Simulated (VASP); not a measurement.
# MoSeS in VASP: a series of runs

Aim: see how the results for MoSeS move with the level of theory and the settings. Levels: r2SCAN+rVV10, PBE+D3(BJ). Tasks: relaxation of cell and atoms.

Everything below comes from runs of VASP 6.6.1. Logs are shortened: lines on timing, memory, paths and dates and some standing lists are left out, and cuts for length are marked.

## (1) Starting point

The cell holds a slab with vacuum, 3 atoms: a = 3.439 Å, b = 3.439 Å, c = 21.229 Å, α = 90.00°, β = 90.00°, γ = 120.00°.

The cell was built by a generator and needn't be a form met in nature.

## (2) Relaxation of cell and atoms, r2SCAN+rVV10, collinear spin, ferromagnetic start

INCAR reads:

```
SYSTEM = MoSeS
PREC = Accurate
ENCUT = 600
EDIFF = 1E-6
ISMEAR = 0
SIGMA = 0.03
LREAL = .False.
LASPH = .True.
NELM = 120
ALGO = Normal
ISIF = 3
LWAVE = .False.
LCHARG = .False.
ISPIN = 2
MAGMOM = 1 0 0
LORBIT = 11
LMAXMIX = 4
METAGGA = R2SCAN
LMIXTAU = .True.
LUSE_VDW = .True.
IVDW_NL = 2
BPARAM = 11.95
CPARAM = 0.0093
IBRION = 2
NSW = 90
EDIFFG = -0.01
AMIX = 0.2
BMIX = 1E-4
AMIX_MAG = 0.8
BMIX_MAG = 1E-4
LATTICE_CONSTRAINTS = .TRUE. .TRUE. .FALSE.
KPAR = 2
```

KPOINTS reads:

```
regular mesh
0
Gamma
  12 12 1
  0 0 0
```

POSCAR reads:

```
MoSeS
1.0
    3.4394182400      0.0000000000      0.0000000000
   -1.7197091200      2.9786235700      0.0000000000
    0.0000000000      0.0000000000     21.2290008000
Mo S Se
1 1 1
Direct
    0.0000000000      0.0000000000      0.5000000000
    0.3333333300      0.6666666700      0.5760516400
    0.3333333300      0.6666666700      0.4239483600
```

Potentials or basis: VASP PAW PBE potentials, release 64 (Mo_sv, S, Se).

The run is started by

```bash
$ cat potpaw_PBE.64/Mo_sv/POTCAR potpaw_PBE.64/S/POTCAR potpaw_PBE.64/Se/POTCAR > POTCAR
$ mpirun -np 2 vasp_std > vasp.out
```

OUTCAR:

```text
SYSTEM = MoSeS
   PREC = Accurate
   ENCUT = 600
   EDIFF = 1E-6
   ISMEAR = 0
   LREAL = .False.
   LASPH = .True.
   NELM = 120
   ISIF = 3
   ISPIN = 2
   LORBIT = 11
   METAGGA = R2SCAN
   IVDW_NL = 2
   BPARAM = 11.95
   IBRION = 2
   NSW = 90
   EDIFFG = -0.01
   AMIX = 0.2
   AMIX_MAG = 0.8

 ion  position               nearest neighbor table
   1  0.000  0.000  0.500-   2 2.56   3 2.56   2 2.56   3 2.56   2 2.56   3 2.56
   2  0.333  0.667  0.576-   1 2.56   1 2.56   1 2.56
   3  0.333  0.667  0.424-   1 2.56   1 2.56   1 2.56

  LATTYP: Found a hexagonal cell.
 ALAT       =     3.4394182400
 C/A-ratio  =     6.1722649933

  Lattice vectors:

 A1 = (   3.4394182400,   0.0000000000,   0.0000000000)
 A2 = (  -1.7197091200,   2.9786235700,   0.0000000000)
 A3 = (   0.0000000000,   0.0000000000,  21.2290008000)

Analysis of symmetry for initial positions (statically):
=====================================================================
 Subroutine PRICEL returns:
 Original cell was already a primitive cell.

 Routine SETGRP: Setting up the symmetry group for a
 hexagonal supercell.

 Subroutine GETGRP returns: Found  6 space group operations
 (whereof  6 operations were pure point group operations)
 out of a pool of 24 trial point group operations.

The static configuration has the point symmetry C_3v.

Analysis of symmetry for dynamics (positions and initial velocities):
=====================================================================
 Subroutine PRICEL returns:
 Original cell was already a primitive cell.

 Routine SETGRP: Setting up the symmetry group for a
 hexagonal supercell.

 Subroutine GETGRP returns: Found  6 space group operations
 (whereof  6 operations were pure point group operations)
 out of a pool of 24 trial point group operations.

The dynamic configuration has the point symmetry C_3v.

Analysis of structural, dynamic, and magnetic symmetry:
=====================================================================
 Subroutine PRICEL returns:
 Original cell was already a primitive cell.

 Routine SETGRP: Setting up the symmetry group for a
 hexagonal supercell.

 Subroutine GETGRP returns: Found  6 space group operations
 (whereof  6 operations were pure point group operations)
 out of a pool of 24 trial point group operations.

The overall configuration has the point symmetry C_3v.

 Subroutine INISYM returns: Found  6 space group operations
 (whereof  6 operations are pure point group operations),
 and found     1 'primitive' translations

----------------------------------------------------------------------------------------

                                     Primitive cell

  volume of cell :     217.4854

  direct lattice vectors                    reciprocal lattice vectors
     3.439418240  0.000000000  0.000000000     0.290746844  0.167862769  0.000000000
    -1.719709120  2.978623570  0.000000000     0.000000000  0.335725538  0.000000000
     0.000000000  0.000000000 21.229000800     0.000000000  0.000000000  0.047105373

  length of vectors
     3.439418240  3.439418240 21.229000800     0.335725538  0.335725538  0.047105373

  position of ions in fractional coordinates (direct lattice)
     0.000000000  0.000000000  0.500000000
     0.333333330  0.666666670  0.576051640
     0.333333330  0.666666670  0.423948360

  ion indices of the primitive-cell ions
   primitive index   ion index
                 1           1
                 2           2
                 3           3

----------------------------------------------------------------------------------------

 KPOINTS: regular mesh

Automatic generation of k-mesh.
 Grid dimensions read from file:
 generate k-points for:   12   12    1

 Generating k-lattice:

  Cartesian coordinates                     Fractional coordinates (reciprocal lattice)
     0.024228904  0.013988564  0.000000000     0.083333333 -0.000000000  0.000000000
     0.000000000  0.027977128  0.000000000     0.000000000  0.083333333  0.000000000
     0.000000000  0.000000000  0.047105373     0.000000000  0.000000000  1.000000000

  Length of vectors
     0.027977128  0.027977128  0.047105373

  Shift w.r.t. Gamma in fractional coordinates (k-lattice)
     0.000000000  0.000000000  0.000000000

 Subroutine IBZKPT returns following result:
 ===========================================

 Found     19 irreducible k-points:

 Following reciprocal coordinates:
            Coordinates               Weight
  0.000000  0.000000  0.000000      1.000000
  0.083333  0.000000  0.000000      6.000000
  0.166667  0.000000  0.000000      6.000000
  0.250000  0.000000  0.000000      6.000000
  0.333333 -0.000000  0.000000      6.000000
  0.416667  0.000000  0.000000      6.000000
[... 11 lines left out ...]
  0.333333  0.250000  0.000000     12.000000
  0.333333  0.333333  0.000000      2.000000
   k-points           NKPTS =     19   k-points in BZ     NKDIM =     19   number of bands    NBANDS=     18
[... 48 lines left out ...]
   LEPSILON=     F    determine dielectric tensor
   LRPA    =     F    only Hartree local field effects (RPA)
 conjugate gradient relaxation of ions
 spin polarized calculation
 Gauss-broadening in eV      SIGMA  =   0.03
  energy-cutoff  :      600.00
  volume of cell :      217.49
 maximum number of plane-waves:      7298
 NGX is ok and might be reduce to    28
   NGX = 13   NGY = 13   NGZ = 85

--------------------------------------- Ionic step        1  -------------------------------------------

 number of electron      26.0000004 magnetization       0.0001029

 number of electron      26.0000004 magnetization      -0.0000959

 Free energy of the ion-electron system (eV)
  ---------------------------------------------------
  ext. energy  EPLUGINS =         0.00000000
  ---------------------------------------------------
  free energy    TOTEN  =       -49.79098519 eV

  energy without entropy =      -49.79098519  energy(sigma->0) =      -49.79098519

------------------------ aborting loop because EDIFF is reached ----------------------------------------

  FORCE on cell =-STRESS in cart. coord.  units (eV):
  Direction    XX          YY          ZZ          XY          YZ          ZX
  --------------------------------------------------------------------------------------
  -------------------------------------------------------------------------------------
  Total       -5.8131536     -5.8131536     -3.2798265      0.0000000      0.0000000     -0.0000000
  in kB      -42.8244915    -42.8244915    -24.1619116      0.0000000      0.0000000     -0.0000000
  external PRESSURE =     -36.6036315 kB  Pullay stress =       0.0000000 kB
[... 96 lines left out ...]
  FREE ENERGIE OF THE ION-ELECTRON SYSTEM (eV)
  ---------------------------------------------------
  free  energy   TOTEN  =       -50.2481767200 eV

  energy  without entropy=      -50.2481767200  energy(sigma->0) =      -50.24817672

[... ionic steps 4 to 9 ...]

--------------------------------------- Ionic step       10  -------------------------------------------

 number of electron      26.0000000 magnetization       0.0000000

 number of electron      26.0000000 magnetization      -0.0000000

------------------------ aborting loop because EDIFF is reached ----------------------------------------

  FORCE on cell =-STRESS in cart. coord.  units (eV):
  Direction    XX          YY          ZZ          XY          YZ          ZX
  --------------------------------------------------------------------------------------
  -------------------------------------------------------------------------------------
  Total       -0.0331694     -0.0331694     -0.1108621      0.0000000      0.0000000      0.0000000
  in kB       -0.2754376     -0.2754376     -0.9205951      0.0000000      0.0000000      0.0000000
  external PRESSURE =      -0.4904901 kB  Pullay stress =       0.0000000 kB
[... 63 lines left out ...]
--------------------------------------- Ionic step       12  -------------------------------------------

 number of electron      26.0000000 magnetization       0.0000000

 number of electron      26.0000000 magnetization      -0.0000000

 Free energy of the ion-electron system (eV)
  ---------------------------------------------------
  ext. energy  EPLUGINS =         0.00000000
  ---------------------------------------------------
  free energy    TOTEN  =       -50.25572146 eV

  energy without entropy =      -50.25572146  energy(sigma->0) =      -50.25572146

 E-fermi :  -2.0941     XC(G=0):  -3.7365

 val. band max:       -2.2834929925   @ k =   0.0000   0.0000   0.0000
 cond. band min:      -0.6109696473   @ k =   0.3333   0.3333   0.0000
 fundamental gap:      1.6725233451
 Fermi energy:        -2.0940948734

 spin component 1

 k-point     1 :       0.0000    0.0000    0.0000
  band No.  band energies     occupation
      1     -65.0471      1.00000
      2     -38.4733      1.00000
      3     -38.2753      1.00000
      4     -38.2753      1.00000
      5     -17.1696      1.00000
      6     -15.8117      1.00000
[... 10 lines left out ...]
     17       1.0465      0.00000
     18       3.1420      0.00000
[... 360 lines left out ...]
      1     -65.0097      1.00000
      2     -38.5286      1.00000
      3     -38.4884      1.00000
      4     -38.3934      1.00000
      5     -14.9433      1.00000
      6     -14.7946      1.00000
[... 10 lines left out ...]
     17       2.6844      0.00000
     18       5.0357      0.00000
 Fermi energy:        -2.0940948734

 spin component 2

 k-point     1 :       0.0000    0.0000    0.0000
  band No.  band energies     occupation
      1     -65.0471      1.00000
      2     -38.4733      1.00000
      3     -38.2753      1.00000
      4     -38.2753      1.00000
      5     -17.1696      1.00000
      6     -15.8117      1.00000
[... 10 lines left out ...]
     17       1.0465      0.00000
     18       3.1420      0.00000
[... 406 lines left out ...]
  FREE ENERGIE OF THE ION-ELECTRON SYSTEM (eV)
  ---------------------------------------------------
  free  energy   TOTEN  =       -50.2557214606 eV

  energy  without entropy=      -50.2557214606  energy(sigma->0) =      -50.25572146

 reached required accuracy - stopping structural energy minimisation

 total charge

# of ion       s       p       d       tot
------------------------------------------
    1        2.275   6.203   3.904  12.382
    2        1.351   2.361   0.000   3.712
    3        1.478   2.383   0.065   3.926
--------------------------------------------------
tot          5.104  10.947   3.969  20.020

 magnetization (x)

# of ion       s       p       d       tot
------------------------------------------
    1        0.000   0.000   0.000   0.000
    2       -0.000  -0.000   0.000  -0.000
    3        0.000  -0.000  -0.000  -0.000
--------------------------------------------------
tot          0.000  -0.000   0.000  -0.000
```

Run time: 1.5 h. Hardware: 2 MPI ranks of Intel Xeon Platinum 8259CL at 2.50GHz (Skylake/Cascade Lake), shared host; peak memory 1.2 GiB.

Results:

```
Free energy                                           : -50.2557 eV
Relaxed volume                                        : 64.29 Å³/atom
Relaxed cell                                          : a = 3.239 Å, b = 3.239 Å, c = 21.229 Å, α = 90.00°, β = 90.00°, γ = 120.00°
Space group after relaxing (to 0.05 Å)                : P3m1 (No. 156)
Energy gained by relaxing                             : 154.9 meV/atom
Ionic steps                                           : 12
Largest force after relaxing                          : 0.003 eV/Å
Band gap on the k mesh                                : 1.67 eV, indirect (least direct gap 1.69 eV)
Net moment                                            : 0.00 μB per cell
Valence electrons inside the program's atomic spheres : Mo 12.38; S 3.71; Se 3.93
```

Forces in eV/Å, atoms in the order of the input:
```
Mo   0.000  0.000  0.001
S    0.000  0.000  0.002
Se   0.000  0.000 -0.003
```

The path:
```
step  energy change (eV)  largest force (eV/Å)  pressure (GPa)  volume (Å³)
   1              0.0000                1.9479           -3.66       217.49
   2             -0.1258                2.8452            5.26       178.72
   3             -0.4572                0.4002            0.20       194.87
   4             -0.4573                0.4111            0.29       194.43
   5             -0.4629                0.2097            0.00       193.95
   6             -0.4629                0.2260           -0.02       193.93
   7             -0.4646                0.0702           -0.04       192.82
   8             -0.4647                0.0123           -0.03       193.08
   9             -0.4647                0.0123           -0.05       193.06
  10             -0.4647                0.0399           -0.05       192.94
  11             -0.4647                0.0161           -0.03       193.04
  12             -0.4647                0.0033            0.00       192.87
```

Final structure:
```cif
data_structure
_symmetry_space_group_name_H-M 'P 1'
_symmetry_Int_Tables_number 1
_cell_length_a 3.2390
_cell_length_b 3.2390
_cell_length_c 21.2290
_cell_angle_alpha 90.000
_cell_angle_beta 90.000
_cell_angle_gamma 120.000
_cell_volume 192.87
loop_
_atom_site_label
_atom_site_type_symbol
_atom_site_fract_x
_atom_site_fract_y
_atom_site_fract_z
_atom_site_occupancy
Mo1 Mo 0.00000 0.00000 0.50268 1
S1 S 0.33333 0.66667 0.57440 1
Se1 Se 0.33333 0.66667 0.42292 1
```

Caveat: the PAW data sets were made with another functional, which shifts forces and pressure a little. r2SCAN opens gaps a little over a GGA but as a rule still falls short of measured ones.

## (3) Relaxation of cell and atoms, r2SCAN+rVV10, collinear spin, ferromagnetic start

This run uses another cell than the first one, of 64.29 Å³/atom, 0.887 times its volume.

INCAR, as its differences from that of step 2:

```diff
@@ -3,3 +3,3 @@
 ENCUT = 600
-EDIFF = 1E-6
+EDIFF = 1E-7
 ISMEAR = 0
@@ -25,3 +25,3 @@
 NSW = 90
-EDIFFG = -0.01
+EDIFFG = -0.005
 AMIX = 0.2
```

KPOINTS is that of step 2.

POSCAR reads:

```
MoSeS                                   
1.0
    3.2389577359      0.0000000000      0.0000000000
   -1.6194788679      2.8050196810      0.0000000000
    0.0000000000      0.0000000000     21.2290008000
  Mo              S               Se            
     1     1     1
Direct
     0.0000000000000000    0.0000000000000000    0.5026813282875012
     0.3333333300000021    0.6666666699999979    0.5744000357902482
     0.3333333300000021    0.6666666699999979    0.4229186359222504
```

Potentials or basis: VASP PAW PBE potentials, release 64 (Mo_sv, S, Se).

The run is started by

```bash
$ cat potpaw_PBE.64/Mo_sv/POTCAR potpaw_PBE.64/S/POTCAR potpaw_PBE.64/Se/POTCAR > POTCAR
$ mpirun -np 2 vasp_std > vasp.out
```

It took 38 min on 2 MPI ranks of Intel Xeon Platinum 8259CL at 2.50GHz (Skylake/Cascade Lake), shared host; peak memory 1.1 GiB.

Results (log left out):

```
Free energy                                           : -50.2542 eV
Relaxed volume                                        : 64.32 Å³/atom
Relaxed cell                                          : a = 3.240 Å, b = 3.240 Å, c = 21.229 Å, α = 90.00°, β = 90.00°, γ = 120.00°
Space group after relaxing (to 0.05 Å)                : P3m1 (No. 156)
Energy gained by relaxing                             : 0.0 meV/atom
Ionic steps                                           : 3
Band gap on the k mesh                                : 1.67 eV, indirect (least direct gap 1.69 eV)
Net moment                                            : 0.00 μB per cell
Valence electrons inside the program's atomic spheres : Mo 12.38; S 3.71; Se 3.93
```

Forces in eV/Å, atoms in the order of the input:
```
Mo   0.000  0.000  0.000
S    0.000  0.000 -0.002
Se   0.000  0.000  0.002
```

Final structure:
```xyz
3
Lattice="3.2397 0.0000 0.0000 -1.6198 2.8056 0.0000 0.0000 0.0000 21.2290" Properties=species:S:1:pos:R:3 pbc="T T T"
Mo    0.0000    0.0000   10.6714
S     0.0000    1.8704   12.1940
Se    0.0000    1.8704    8.9780
```

Levels at points of the mesh, in eV from the valence-band top:
Spin up:
| k point | band 10 | band 11 | band 12 | band 13 | band 14 | band 15 | band 16 | band 17 |
| --- | --- | --- | --- | --- | --- | --- | --- | --- |
| (0.00, 0.00, 0.00) | -2.02 | -1.32 | -1.32 | 0.00 | 2.99 | 2.99 | 3.33 | 3.33 |
| (0.50, 0.00, 0.00) | -3.18 | -2.01 | -0.88 | -0.66 | 2.23 | 2.67 | 4.01 | 4.45 |
Spin down:
| k point | band 10 | band 11 | band 12 | band 13 | band 14 | band 15 | band 16 | band 17 |
| --- | --- | --- | --- | --- | --- | --- | --- | --- |
| (0.00, 0.00, 0.00) | -2.02 | -1.32 | -1.32 | 0.00 | 2.99 | 2.99 | 3.33 | 3.33 |
| (0.50, 0.00, 0.00) | -3.18 | -2.01 | -0.88 | -0.66 | 2.23 | 2.67 | 4.01 | 4.45 |

Caveat: the PAW data sets were made with another functional, which shifts forces and pressure a little. r2SCAN opens gaps a little over a GGA but as a rule still falls short of measured ones.

## (4) Relaxation of cell and atoms, PBE+D3(BJ), collinear spin, ferromagnetic start

INCAR reads:

```
SYSTEM = MoSeS
PREC = Accurate ; ENCUT = 600
EDIFF = 1E-6 ; ISMEAR = 0
SIGMA = 0.03 ; LREAL = .False.
LASPH = .True. ; NELM = 150
ALGO = Normal ; ISIF = 3
LWAVE = .False. ; LCHARG = .False.
ISPIN = 2 ; MAGMOM = 1 0 0
LORBIT = 11 ; LMAXMIX = 4
GGA = PE ; IVDW = 12
IBRION = 2 ; NSW = 90
EDIFFG = -0.01 ; AMIX = 0.2
BMIX = 1E-4 ; AMIX_MAG = 0.8
BMIX_MAG = 1E-4 ; LATTICE_CONSTRAINTS = .TRUE. .TRUE. .FALSE.
```

KPOINTS is that of step 3.

POSCAR reads:

```
MoSeS
1.0
    3.4394182400      0.0000000000      0.0000000000
   -1.7197091200      2.9786235700      0.0000000000
    0.0000000000      0.0000000000     21.2290008000
Mo S Se
1 1 1
Direct
    0.0000000000      0.0000000000      0.5000000000
    0.3333333300      0.6666666700      0.5760516400
    0.3333333300      0.6666666700      0.4239483600
```

The run is started by

```bash
$ cat potpaw_PBE.64/Mo_sv/POTCAR potpaw_PBE.64/S/POTCAR potpaw_PBE.64/Se/POTCAR > POTCAR
$ mpirun -np 1 vasp_std > vasp.out
```

Wall time 12 min (1 thread of Intel Xeon Platinum 8488C (Sapphire Rapids), shared host); peak memory 0.6 GiB.

Results (log left out):

```yaml
Free_energy: -21.8871 eV
Relaxed_volume: 63.48 Å³/atom
Relaxed_cell: a = 3.219 Å, b = 3.219 Å, c = 21.229 Å, α = 90.00°, β = 90.00°, γ = 120.00°
Space_group_after_relaxing_to_0.05_Å: P3m1 (No. 156)
Energy_gained_by_relaxing: 168.3 meV/atom
Ionic_steps: 9
Largest_force_after_relaxing: 0.009 eV/Å
Band_gap_on_the_k_mesh: 1.67 eV, direct
Net_moment: 0.00 μB per cell
Valence_electrons_inside_the_program's_atomic_spheres: Mo 12.43; S 3.70; Se 3.88
Dispersion_energy_per_atom: -0.333 eV
```

Forces in eV/Å, atoms in the order of the input:
```
Mo   0.000  0.000 -0.003
S    0.000  0.000 -0.006
Se   0.000  0.000  0.009
```

The path:
| step | energy change (eV) | largest force (eV/Å) | pressure (GPa) | volume (Å³) |
| --- | --- | --- | --- | --- |
| 1 | 0.0000 | 1.9106 | -3.60 | 217.49 |
| 2 | -0.2130 | 2.7642 | 4.80 | 178.28 |
| 3 | -0.4887 | 0.5107 | 0.29 | 193.36 |
| 4 | -0.4888 | 0.5220 | 0.38 | 192.90 |
| 5 | -0.5018 | 0.2611 | 0.09 | 191.69 |
| 6 | -0.5031 | 0.2869 | -0.05 | 191.15 |
| 7 | -0.5039 | 0.2250 | -0.02 | 189.90 |
| 8 | -0.5050 | 0.0107 | -0.03 | 190.44 |
| 9 | -0.5050 | 0.0090 | -0.02 | 190.45 |

Final structure:
```cif
data_structure
_symmetry_space_group_name_H-M 'P 1'
_symmetry_Int_Tables_number 1
_cell_length_a 3.2186
_cell_length_b 3.2186
_cell_length_c 21.2290
_cell_angle_alpha 90.000
_cell_angle_beta 90.000
_cell_angle_gamma 120.000
_cell_volume 190.45
loop_
_atom_site_label
_atom_site_type_symbol
_atom_site_fract_x
_atom_site_fract_y
_atom_site_fract_z
_atom_site_occupancy
Mo1 Mo 0.00000 0.00000 0.50282 1
S1 S 0.33333 0.66667 0.57501 1
Se1 Se 0.33333 0.66667 0.42218 1
```

Levels at points of the mesh, in eV from the valence-band top:
Spin up:
```tsv
k point	band 11	band 12	band 13	band 14	band 15	band 16
(0.00, 0.00, 0.00)	-1.14	-1.14	-0.09	2.88	2.88	3.22
(0.50, 0.00, 0.00)	-1.94	-0.68	-0.64	2.18	2.58	3.73
```
Spin down:
```tsv
k point	band 10	band 11	band 12	band 13	band 14	band 15	band 16	band 17
(0.00, 0.00, 0.00)	-1.99	-1.14	-1.14	-0.09	2.88	2.88	3.22	3.22
(0.50, 0.00, 0.00)	-2.96	-1.94	-0.68	-0.64	2.18	2.58	3.73	4.24
```
